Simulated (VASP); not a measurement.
OSZICAR of a VASP run on CoPt (L1_0):

**OSZICAR**
```
       N       E                     dE             d eps       ncg     rms          rms(c)
DAV:   1     0.102718240787E+03    0.10272E+03   -0.88904E+03 12174   0.153E+03
DAV:   2    -0.130494210421E+02   -0.11577E+03   -0.10781E+03 12552   0.293E+02
DAV:   3    -0.172140254814E+02   -0.41646E+01   -0.40368E+01 14130   0.680E+01
DAV:   4    -0.172671256378E+02   -0.53100E-01   -0.53133E-01 14390   0.658E+00
DAV:   5    -0.172687494132E+02   -0.16238E-02   -0.16251E-02 15114   0.126E+00    0.183E+01
DAV:   6    -0.179667415461E+02   -0.69799E+00   -0.12625E+01 12406   0.862E+01    0.193E+01
DAV:   7    -0.159917477427E+02    0.19750E+01   -0.10373E+01 15082   0.904E+01    0.991E+00
DAV:   8    -0.158030279505E+02    0.18872E+00   -0.46644E-01 15578   0.125E+01    0.456E+00
DAV:   9    -0.157287507157E+02    0.74277E-01   -0.15508E-01 16852   0.931E+00    0.130E+00
DAV:  10    -0.157246426559E+02    0.41081E-02   -0.16663E-02 18474   0.215E+00    0.438E-01
DAV:  11    -0.157241030184E+02    0.53964E-03   -0.94575E-04 16282   0.558E-01    0.164E-01
DAV:  12    -0.157239815839E+02    0.12143E-03   -0.67550E-05 15216   0.108E-01    0.752E-02
DAV:  13    -0.157239899864E+02   -0.84025E-05   -0.26490E-05 17628   0.789E-02    0.392E-02
DAV:  14    -0.157239942017E+02   -0.42153E-05   -0.74695E-06 16680   0.688E-02    0.123E-02
DAV:  15    -0.157239939150E+02    0.28665E-06   -0.15633E-06 18368   0.266E-02    0.336E-03
DAV:  16    -0.157239950271E+02   -0.11120E-05   -0.10899E-07  6944   0.842E-03    0.150E-03
DAV:  17    -0.157239952798E+02   -0.25271E-06   -0.40759E-08  6564   0.287E-03    0.110E-03
DAV:  18    -0.157239952395E+02    0.40244E-07   -0.74030E-09  6450   0.135E-03
   1 F= -.15723995E+02 E0= -.15723995E+02  d E =0.000000E+00  mag=     2.0402
```

Task: Which electronic solver shows in the log?

Result: It is blocked Davidson (ALGO = Normal, or the opening steps of other solvers). The INCAR had ALGO = Normal.

Task: How was spin treated?

Result: Collinear spin (ISPIN = 2): the summary line carries one mag value, 2.04 μB in the cell.

Task: Can the final energy be trusted as converged?

Result: The calculation finished and met its thresholds. It stopped with EDIFF = 1E-7, NELM = 100 (LDA (Ceperley-Alder, Perdew-Zunger), plane waves, VASP's LDA PAW potentials (set 64)).

The compound is CoPt in the L1_0 structure. It was relaxed first, which changed the volume by -6 %.
